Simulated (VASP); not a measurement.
```
LiNbO3
1.0
    2.59336     1.49728     4.55422
   -2.59336     1.49728     4.55422
    0.00000    -2.99456     4.55422
Li Nb O
2 2 6
Direct
  0.25000   0.25000   0.25000
  0.75000   0.75000   0.75000
  0.50000   0.50000   0.50000
  0.00000   0.00000   0.00000
  0.12830   0.37170   0.75000
  0.87170   0.62830   0.25000
  0.75000   0.12830   0.37170
  0.25000   0.87170   0.62830
  0.37170   0.75000   0.12830
  0.62830   0.25000   0.87170
```

Level of theory: r2SCAN meta-GGA, VASP's PBE PAW potentials (set 64) (plane waves; VASP). Run with 520 eV cut-off, 6×6×6 Γ-centred mesh, tetrahedra with Blöchl corrections, potentials Li_sv Nb_sv O.

The cores are frozen, which limits the accuracy of field gradients.

Q: Give the principal components of the electric field gradient (V/Å²) and the asymmetry η at each nucleus.

A: 
```json
[
 {"atom": "Li1", "Vxx": "-0.5", "Vyy": "-0.5", "Vzz": "1.0", "η": "0.00"},
 {"atom": "Li2", "Vxx": "-0.5", "Vyy": "-0.5", "Vzz": "1.0", "η": "0.00"},
 {"atom": "Nb3", "Vxx": "1.2", "Vyy": "1.2", "Vzz": "-2.5", "η": "0.00"},
 {"atom": "Nb4", "Vxx": "1.2", "Vyy": "1.2", "Vzz": "-2.5", "η": "0.00"},
 {"atom": "O5", "Vxx": "-6.9", "Vyy": "-1.9", "Vzz": "8.7", "η": "0.57"},
 {"atom": "O6", "Vxx": "-6.9", "Vyy": "-1.9", "Vzz": "8.7", "η": "0.57"},
 {"atom": "O7", "Vxx": "-6.9", "Vyy": "-1.9", "Vzz": "8.7", "η": "0.57"},
 {"atom": "O8", "Vxx": "-6.9", "Vyy": "-1.9", "Vzz": "8.7", "η": "0.57"},
 {"atom": "O9", "Vxx": "-6.9", "Vyy": "-1.9", "Vzz": "8.7", "η": "0.57"},
 {"atom": "O10", "Vxx": "-6.9", "Vyy": "-1.9", "Vzz": "8.7", "η": "0.57"}
]
```

The structure is the centrosymmetric, paraelectric high-temperature phase of LiNbO3 (R-3c), relaxed first. At room temperature LiNbO3 is ferroelectric (R3c), with Li and Nb shifted off these sites, so its field gradients differ from these.
